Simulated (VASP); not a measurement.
# MoSeS in VASP: single point with PBEsol+D4

Aim: the single point of MoSeS with PBEsol+D4.

Program: VASP 6.6.1. These are calculated values, not measurements. Logs are shortened: lines on timing, memory, paths and dates and some standing lists are left out, and cuts for length are marked.

## (1) The cell of the first run

The cell holds a sheet with vacuum, 3 atoms: a = 3.185 Å, b = 3.185 Å, c = 30.200 Å, α = 90.00°, β = 90.00°, γ = 120.00°.

## (2) Single point, PBEsol+D4

INCAR

```
PREC = Accurate ; ENCUT = 400
EDIFF = 1E-6 ; ISMEAR = 0
SIGMA = 0.03 ; LREAL = False
LASPH = True ; NELM = 120
ALGO = Normal ; ISIF = 2
LWAVE = False ; LCHARG = False
LDIPOL = True ; IDIPOL = 3
DIPOL = 0.5 0.5 0.284 ; GGA = PS
IVDW = 13 ; NBANDS = 20
GGA_COMPAT = False ; NELMDL = -8
```

KPOINTS

```
regular mesh
0
Gamma
  12 12 1
```

POSCAR

```
MoSeS
1.0
    3.1854252623      0.0000000000      0.0000000000
   -1.5927126311      2.7586591990      0.0000000000
    0.0000000000      0.0000000000     30.1999999990
S Mo Se
1 1 1
Direct
    0.6666666667      0.3333333333      0.2314826630
    0.3333333333      0.6666666667      0.2820826089
    0.6666666667      0.3333333333      0.3384214831
```

Potentials or basis: VASP PAW PBE potentials, release 64 (S, Mo_sv, Se).

The run is started by

```console
> cat potpaw_PBE.64/S/POTCAR potpaw_PBE.64/Mo_sv/POTCAR potpaw_PBE.64/Se/POTCAR > POTCAR
> mpirun -np 1 vasp_std > vasp.out
```

OUTCAR:

```text
PREC = Accurate
   ENCUT = 400
   EDIFF = 1E-6
   ISMEAR = 0
   LREAL = False
   LASPH = True
   NELM = 120
   ISIF = 2
   GGA = PS
   IVDW = 13
   NELMDL = -8

 ion  position               nearest neighbor table
   1  0.667  0.333  0.231-   2 2.39   2 2.39   2 2.39
   2  0.333  0.667  0.282-   1 2.39   1 2.39   1 2.39   3 2.51   3 2.51   3 2.51
   3  0.667  0.333  0.338-   2 2.51   2 2.51   2 2.51

  LATTYP: Found a hexagonal cell.
 ALAT       =     3.1854252623
 C/A-ratio  =     9.4806807607

  Lattice vectors:

 A1 = (   3.1854252623,   0.0000000000,   0.0000000000)
 A2 = (  -1.5927126311,   2.7586591990,   0.0000000000)
 A3 = (   0.0000000000,   0.0000000000,  30.1999999990)

Analysis of symmetry for initial positions (statically):
=====================================================================
 Subroutine PRICEL returns:
 Original cell was already a primitive cell.

 Routine SETGRP: Setting up the symmetry group for a
 hexagonal supercell.

 Subroutine GETGRP returns: Found  6 space group operations
 (whereof  6 operations were pure point group operations)
 out of a pool of 24 trial point group operations.

The static configuration has the point symmetry C_3v.

Analysis of symmetry for dynamics (positions and initial velocities):
=====================================================================
 Subroutine PRICEL returns:
 Original cell was already a primitive cell.

 Routine SETGRP: Setting up the symmetry group for a
 hexagonal supercell.

 Subroutine GETGRP returns: Found  6 space group operations
 (whereof  6 operations were pure point group operations)
 out of a pool of 24 trial point group operations.

The dynamic configuration has the point symmetry C_3v.

 Subroutine INISYM returns: Found  6 space group operations
 (whereof  6 operations are pure point group operations),
 and found     1 'primitive' translations

----------------------------------------------------------------------------------------

                                     Primitive cell

  volume of cell :     265.3826

  direct lattice vectors                    reciprocal lattice vectors
     3.185425262  0.000000000  0.000000000     0.313929827  0.181247470  0.000000000
    -1.592712631  2.758659199  0.000000000     0.000000000  0.362494940  0.000000000
     0.000000000  0.000000000 30.199999999     0.000000000  0.000000000  0.033112583

  length of vectors
     3.185425262  3.185425262 30.199999999     0.362494940  0.362494940  0.033112583

  position of ions in fractional coordinates (direct lattice)
     0.666666667  0.333333333  0.231482663
     0.333333333  0.666666667  0.282082609
     0.666666667  0.333333333  0.338421483

  ion indices of the primitive-cell ions
   primitive index   ion index
                 1           1
                 2           2
                 3           3

----------------------------------------------------------------------------------------

 KPOINTS: regular mesh

Automatic generation of k-mesh.
 Grid dimensions read from file:
 generate k-points for:   12   12    1

 Generating k-lattice:

  Cartesian coordinates                     Fractional coordinates (reciprocal lattice)
     0.026160819  0.015103956  0.000000000     0.083333333  0.000000000  0.000000000
     0.000000000  0.030207912  0.000000000     0.000000000  0.083333333  0.000000000
     0.000000000  0.000000000  0.033112583     0.000000000  0.000000000  1.000000000

  Length of vectors
     0.030207912  0.030207912  0.033112583

  Shift w.r.t. Gamma in fractional coordinates (k-lattice)
     0.000000000  0.000000000  0.000000000

 Subroutine IBZKPT returns following result:
 ===========================================

 Found     19 irreducible k-points:

 Following reciprocal coordinates:
            Coordinates               Weight
  0.000000  0.000000  0.000000      1.000000
  0.083333 -0.000000  0.000000      6.000000
  0.166667 -0.000000  0.000000      6.000000
  0.250000 -0.000000  0.000000      6.000000
  0.333333  0.000000  0.000000      6.000000
  0.416667  0.000000  0.000000      6.000000
[... 11 lines left out ...]
  0.333333  0.250000  0.000000     12.000000
  0.333333  0.333333  0.000000      2.000000
   k-points           NKPTS =     19   k-points in BZ     NKDIM =     19   number of bands    NBANDS=     20
   number of dos      NEDOS =    301   number of ions     NIONS =      3
   total plane-waves  NPLWV = 115200
   dimension x,y,z NGX =    24 NGY =   24 NGZ =  200
   dimension x,y,z NGXF=    48 NGYF=   48 NGZF=  400
   ions per type =               1   1   1
   NGX,Y,Z   is equivalent  to a cutoff of  12.53, 12.53, 11.01 a.u.
   NGXF,Y,Z  is equivalent  to a cutoff of  25.05, 25.05, 22.02 a.u.
 SYSTEM =  unknown system
   PREC   = accura    normal or accurate (medium, high low for compatibility)
   ISTART =      0    job   : 0-new  1-cont  2-samecut
   ICHARG =      2    charge: 1-file 2-atom 10-const
   ISPIN  =      1    spin polarized calculation?
   LNONCOLLINEAR =      F non collinear calculations
   LSORBIT =      F    spin-orbit coupling
   LASPH  =      T    aspherical Exc in radial PAW
   ENCUT  =  400.0 eV  29.40 Ry    5.42 a.u.   5.19  5.19 49.25*2*pi/ulx,y,z
   NELM   =    120;   NELMIN=  2; NELMDL= -8     # of ELM steps
   EDIFF  = 0.1E-05   stopping-criterion for ELM
   LREAL  =      F    real-space projection
   EDIFFG = 0.1E-04   stopping-criterion for IOM
   NSW    =      0    number of steps for IOM
   IBRION =     -1    ionic relax: 0-MD 1-quasi-New 2-CG
   NFREE  =      0    steps in history (QN), initial steepest desc. (CG)
   ISIF   =      2    stress and relaxation
   ISYM   =      2    0-nonsym 1-usesym 2-fastsym
   POTIM  = 0.5000    time-step for ionic-motion
   TEBEG  =    0.0;   TEEND  =   0.0 temperature during run
   PSTRESS=    0.0 pullay stress
   NELECT =      26.0000    total number of electrons
   NUPDOWN=      -1.0000    fix difference up-down
   EMIN   =  10.00;   EMAX   =-10.00  energy-range for DOS
   EFERMI =   0.00;   METHOD = LEGACY
   ISMEAR =     0;   SIGMA  =   0.03  broadening in eV -4-tet -1-fermi 0-gaus
   EFERMI_NEDOS =   21; number of points for ismear=-14 and -15
   IALGO  =     38    algorithm
   IMIX   =      4    mixing-type and parameters
     AMIX     =   0.40;   BMIX     =  1.00
     AMIX_MAG =   1.60;   BMIX_MAG =  1.00
  volume/ion in A,a.u.               =      88.46       596.96
  Fermi-wavevector in a.u.,A,eV,Ry     =   0.754701  1.426179  7.749527  0.569574
  Thomas-Fermi vector in A             =   1.852429
   LORBIT       =      0    0 simple, 1 ext, 2 COOP (PROOUT), +10 PAW based schemes
   GGA     = PS    functional components
   LHFCALC =     F    Hartree Fock is set to
   AEXX    =    0.0000 exact exchange contribution
   IVDW    =    13    specifies the selected vdW correction
   LEPSILON=     F    determine dielectric tensor
   LRPA    =     F    only Hartree local field effects (RPA)
 non-spin polarized calculation
 Gauss-broadening in eV      SIGMA  =   0.03
  energy-cutoff  :      400.00
  volume of cell :      265.38
 maximum number of plane-waves:      4859
 NGX is ok and might be reduce to    24
   NGX = 11   NGY = 11   NGZ = 99

 number of electron      26.0000000 magnetization

 dipolmoment           0.000000      0.000000     -0.034368 electrons x Angstroem

 Free energy of the ion-electron system (eV)
  ---------------------------------------------------
  ext. energy  EPLUGINS =         0.00000000
  ---------------------------------------------------
  free energy    TOTEN  =       -22.47686201 eV

  energy without entropy =      -22.47686201  energy(sigma->0) =      -22.47686201

 E-fermi :  -2.9074     XC(G=0):  -2.6536

 val. band max:       -3.0853136338   @ k =   0.3333   0.3333   0.0000
 cond. band min:      -1.3506294315   @ k =   0.1667   0.1667   0.0000
 fundamental gap:      1.7346842024
 Fermi energy:        -2.9074335891

 k-point     1 :       0.0000    0.0000    0.0000
  band No.  band energies     occupation
      1     -63.7281      2.00000
      2     -37.9600      2.00000
      3     -37.6966      2.00000
      4     -37.6966      2.00000
      5     -17.5186      2.00000
      6     -16.1415      2.00000
[... 12 lines left out ...]
     19       2.4117      0.00000
     20       2.5659      0.00000

 k-point     2 :       0.0833   -0.0000    0.0000
  band No.  band energies     occupation
      1     -63.7256      2.00000
      2     -37.9548      2.00000
      3     -37.7224      2.00000
      4     -37.7024      2.00000
      5     -17.4118      2.00000
      6     -16.0884      2.00000
[... 12 lines left out ...]
     19       2.5616      0.00000
     20       2.7225      0.00000

 k-point     3 :       0.1667   -0.0000    0.0000
  band No.  band energies     occupation
      1     -63.7187      2.00000
      2     -37.9405      2.00000
      3     -37.7925      2.00000
      4     -37.7184      2.00000
      5     -17.1060      2.00000
      6     -15.9372      2.00000
[... 12 lines left out ...]
     19       2.9759      0.00000
     20       3.1265      0.00000

 k-point     4 :       0.2500   -0.0000    0.0000
  band No.  band energies     occupation
      1     -63.7092      2.00000
      2     -37.9209      2.00000
      3     -37.8871      2.00000
      4     -37.7402      2.00000
      5     -16.6468      2.00000
      6     -15.7134      2.00000
[... 12 lines left out ...]
     19       3.6420      0.00000
     20       3.7295      0.00000

 k-point     5 :       0.3333    0.0000    0.0000
  band No.  band energies     occupation
      1     -63.6997      2.00000
      2     -37.9803      2.00000
      3     -37.9011      2.00000
      4     -37.7619      2.00000
      5     -16.1206      2.00000
      6     -15.4632      2.00000
[... 12 lines left out ...]
     19       4.3467      0.00000
     20       4.5566      0.00000

 k-point     6 :       0.4167    0.0000    0.0000
  band No.  band energies     occupation
      1     -63.6927      2.00000
      2     -38.0476      2.00000
      3     -37.8867      2.00000
      4     -37.7778      2.00000
      5     -15.6745      2.00000
      6     -15.2535      2.00000
[... 12 lines left out ...]
     19       4.4020      0.00000
     20       4.6200      0.00000

 k-point     7 :       0.5000   -0.0000    0.0000
  band No.  band energies     occupation
      1     -63.6902      2.00000
      2     -38.0719      2.00000
      3     -37.8814      2.00000
      4     -37.7835      2.00000
      5     -15.4961      2.00000
      6     -15.1657      2.00000
[... 12 lines left out ...]
     19       4.6114      0.00000
     20       4.8883      0.00000
[... 162 lines left out ...]
 k-point    15 :       0.3333    0.1667    0.0000
  band No.  band energies     occupation
      1     -63.6902      2.00000
      2     -38.0252      2.00000
      3     -37.8814      2.00000
      4     -37.8321      2.00000
      5     -15.5212      2.00000
      6     -15.1592      2.00000
[... 12 lines left out ...]
     19       5.0624      0.00000
     20       5.6198      0.00000

 k-point    16 :       0.4167    0.1667    0.0000
  band No.  band energies     occupation
      1     -63.6880      2.00000
      2     -38.0413      2.00000
      3     -37.8768      2.00000
      4     -37.8423      2.00000
      5     -15.3663      2.00000
      6     -15.0759      2.00000
[... 12 lines left out ...]
     19       5.5892      0.00000
     20       6.0889      0.00000

 k-point    17 :       0.2500    0.2500    0.0000
  band No.  band energies     occupation
      1     -63.6902      2.00000
      2     -38.0030      2.00000
      3     -37.8814      2.00000
      4     -37.8548      2.00000
      5     -15.5296      2.00000
      6     -15.1567      2.00000
[... 12 lines left out ...]
     19       5.0412      0.00000
     20       5.4198      0.00000

 k-point    18 :       0.3333    0.2500    0.0000
  band No.  band energies     occupation
      1     -63.6867      2.00000
      2     -38.0076      2.00000
      3     -37.8923      2.00000
      4     -37.8742      2.00000
      5     -15.2910      2.00000
      6     -15.0217      2.00000
[... 12 lines left out ...]
     19       4.8929      0.00000
     20       5.9990      0.00000

 k-point    19 :       0.3333    0.3333    0.0000
  band No.  band energies     occupation
      1     -63.6854      2.00000
      2     -37.9794      2.00000
      3     -37.9359      2.00000
      4     -37.8715      2.00000
      5     -15.2067      2.00000
      6     -14.9658      2.00000
[... 12 lines left out ...]
     19       4.0986      0.00000
     20       6.3755      0.00000

------------------------ aborting loop because EDIFF is reached ----------------------------------------

 vacuum level on the upper side and lower side of the slab       (xc-potential included)        -0.355         0.338

  DFT-D4 for vdW energy calculation

  Edisp (eV):   -0.54112

  FORCE on cell =-STRESS in cart. coord.  units (eV):
  Direction    XX          YY          ZZ          XY          YZ          ZX
  --------------------------------------------------------------------------------------
  -------------------------------------------------------------------------------------
  Total      -0.04068    -0.04068    -0.02716    -0.00000     0.00000     0.00000
  in kB      -0.24562    -0.24562    -0.16396    -0.00000     0.00000     0.00000
  external pressure =       -0.22 kB  Pullay stress =        0.00 kB

 VOLUME and BASIS-vectors are now :
 -----------------------------------------------------------------------------
  energy-cutoff  :      400.00
  volume of cell :      265.38
      direct lattice vectors                 reciprocal lattice vectors
     3.185425262  0.000000000  0.000000000     0.313929827  0.181247470  0.000000000
    -1.592712631  2.758659199  0.000000000     0.000000000  0.362494940  0.000000000
     0.000000000  0.000000000 30.199999999     0.000000000  0.000000000  0.033112583

 POSITION                                       TOTAL-FORCE (eV/Angst)
 -----------------------------------------------------------------------------------
      1.59271      0.91955      6.99078         0.000000     -0.000000     -0.001436
     -0.00000      1.83911      8.51889        -0.000000      0.000000     -0.043395
      1.59271      0.91955     10.22033         0.000000     -0.000000      0.044831
 -----------------------------------------------------------------------------------
    total drift:                                0.000000     -0.000000      0.000375

  FREE ENERGIE OF THE ION-ELECTRON SYSTEM (eV)
  ---------------------------------------------------
  free  energy   TOTEN  =       -23.0179802825 eV

  energy  without entropy=      -23.0179802825  energy(sigma->0) =      -23.01798028

 vacuum level on the upper side and lower side of the slab         2.202         2.910
```

It took 1.9 min on 1 thread of Intel Xeon 8481C, shared host; peak memory 0.34 GiB.

What came out:

```
Free energy                : -23.0180 eV
Largest force              : 0.045 eV/Å
Band gap on the k mesh     : 1.73 eV (least direct gap 1.76 eV)
Dispersion energy per atom : -0.180 eV
```

Forces on the atoms (eV/Å):
```
S    0.000  0.000 -0.001
Mo   0.000  0.000 -0.043
Se   0.000  0.000  0.045
```

Caveat: the PAW data sets were made with another functional, which shifts forces and pressure a little.
